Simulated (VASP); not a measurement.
A convergence study with VASP on ZrS2 (1T layered): one setting is varied, all else stays as given below, so the limit is that of these other settings.

```xyz
3
Lattice="1.8300 -3.1697 0.0000 1.8300 3.1697 0.0000 0.0000 0.0000 5.8200" Properties=species:S:1:pos:R:3 pbc="T T T"
Zr     0.0000     0.0000     0.0000
S      1.8300     1.0566     1.4550
S      1.8300    -1.0566     4.3650
```

These are PBE GGA, VASP's PBE PAW potentials (set 64) (plane waves; VASP 6.6.1) values and carry that method's errors. The tightest run used: 550 eV cut-off, 16×16×10 Γ-centred mesh, tetrahedra with Blöchl corrections, potentials Zr_sv S.

The settings run are 3×3×2 mesh; 4×4×2 mesh; 5×5×3 mesh; 6×6×4 mesh; 7×7×4 mesh; 8×8×5 mesh; 9×9×6 mesh; 10×10×6 mesh; 11×11×7 mesh; 12×12×8 mesh; 13×13×8 mesh; 14×14×9 mesh; 15×15×9 mesh; 16×16×10 mesh. From which on does the energy per atom stay within 0.01 eV/atom of the tightest run?

From 5×5×3 mesh on: it is off by 0.0089 there and by no more than 0.01 in any finer run, while 4×4×2 mesh is off by 0.0254.
```tsv
setting	E (eV/atom)	pressure (GPa)	largest force (eV/Å)	irreducible k-points	difference judged (eV/atom)
3×3×2 mesh	-7.0724	2.17	0.166	6	0.0602
4×4×2 mesh	-7.1072	1.85	0.074	8	0.0254
5×5×3 mesh	-7.1237	1.62	0.057	12	0.0089
6×6×4 mesh	-7.1293	1.52	0.049	24	0.0033
7×7×4 mesh	-7.1313	1.49	0.044	28	0.0013
8×8×5 mesh	-7.1321	1.47	0.041	40	0.0005
9×9×6 mesh	-7.1324	1.46	0.040	62	0.0002
10×10×6 mesh	-7.1325	1.46	0.039	72	0.0001
11×11×7 mesh	-7.1326	1.46	0.039	94	0.0000
12×12×8 mesh	-7.1326	1.46	0.039	131	0.0000
13×13×8 mesh	-7.1326	1.45	0.039	147	0.0000
14×14×9 mesh	-7.1326	1.45	0.039	184	0.0000
15×15×9 mesh	-7.1326	1.45	0.039	211	0.0000
16×16×10 mesh	-7.1326	1.45	0.039	264	0.0000
```

The compound is ZrS2 in the 1T layered structure. The cell was not relaxed at this level.
